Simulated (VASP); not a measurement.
TiS2 (space group P6_3/mmc): the band gap from VASP (plane waves, PAW) at several levels of theory. Gaps are without spin-orbit coupling. Each level names its cell: its own relaxed one, PBE's, or the starting one. A gap is the smallest over the k-mesh and a band path; hybrids may have named points in place of the path, and GW has the mesh alone. Without a dispersion term in the relaxation, distances and binding between the weakly bound layers, chains or molecules are unreliable, and so is what depends on them.

```
level              band gap (eV)
-----------------  -------------
PBEsol (own cell)   0 (metallic)
HSE06 (PBE cell)            1.11
```

The two cells differ much in layer spacing: c is 11.87 Å in PBEsol's own cell and 12.98 Å in PBE's. The difference between the gaps is thus one of functional and cell together, not of the functional alone.

The cell of the PBEsol (own cell) run:

```cif
data_S4Ti2
_chemical_formula_sum 'Ti2 S4'
_space_group_name_H-M_alt 'P 1'
_space_group_IT_number 1
_cell_length_a 3.29390
_cell_length_b 3.29390
_cell_length_c 11.87100
_cell_angle_alpha 90.000
_cell_angle_beta 90.000
_cell_angle_gamma 120.000
loop_
_space_group_symop_operation_xyz
  'x, y, z'
loop_
_atom_site_label
_atom_site_type_symbol
_atom_site_fract_x
_atom_site_fract_y
_atom_site_fract_z
_atom_site_occupancy
Ti1 Ti 0.66667 0.33333 0.75000 1
Ti2 Ti 0.33333 0.66667 0.25000 1
S1 S 0.66667 0.33333 0.37614 1
S2 S 0.33333 0.66667 0.62386 1
S3 S 0.33333 0.66667 0.87614 1
S4 S 0.66667 0.33333 0.12386 1
```

Only levels that ran to the end are used. Left out are those held back, those with too coarse a band path, GW runs whose mesh misses a band edge, hybrids' fits of cells that aren't cubic and levels without matching references; a question may draw on a part of the rest.

The structure comes from a computed database's TiS2 entry (P6_3/mmc), with Ti in trigonal prisms of S. It isn't the ordinary 1T phase of TiS2 (P-3m1), where Ti is octahedral, so these gaps don't stand for that phase.
